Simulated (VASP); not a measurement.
AlCr2C (sg194): the formation energy from VASP (plane waves, PAW) at several levels of theory. The references are the elements' solids at the same level; no temperature or zero-point terms are added.  AlCr2C was run without magnetic moments. The chromium reference is bcc, antiferromagnetic in PBE and without moments in PBEsol. The carbon reference is graphite, relaxed without a dispersion term, so the spacing and binding of its layers are unreliable; AlCr2C itself has no weakly bound layers.

| level | formation energy (eV/atom) |
|---|---|
| PBE | -0.177 |
| PBEsol | -0.225 |

The cell of the PBE run:

```cif
data_C2Al2Cr4
_chemical_formula_sum 'Al2 Cr4 C2'
_space_group_name_H-M_alt 'P63/mmc'
_space_group_IT_number 194
_space_group_name_Hall '-P 6c 2c'
_cell_length_a 2.83997
_cell_length_b 2.83997
_cell_length_c 12.69331
_cell_angle_alpha 90.000
_cell_angle_beta 90.000
_cell_angle_gamma 120.000
loop_
_atom_site_label
_atom_site_type_symbol
_atom_site_symmetry_multiplicity
_atom_site_Wyckoff_symbol
_atom_site_fract_x
_atom_site_fract_y
_atom_site_fract_z
_atom_site_occupancy
Al1 Al 2 d 0.66667 0.33333 0.25000 1
Cr1 Cr 4 f 0.33333 0.66667 0.08459 1
C1 C 2 a 0.00000 0.00000 0.00000 1
```

Only levels that ran to the end are used. Left out are those held back, those with too coarse a band path, GW runs whose mesh misses a band edge, hybrids' fits of cells that aren't cubic and levels without matching references; a question may draw on a part of the rest.
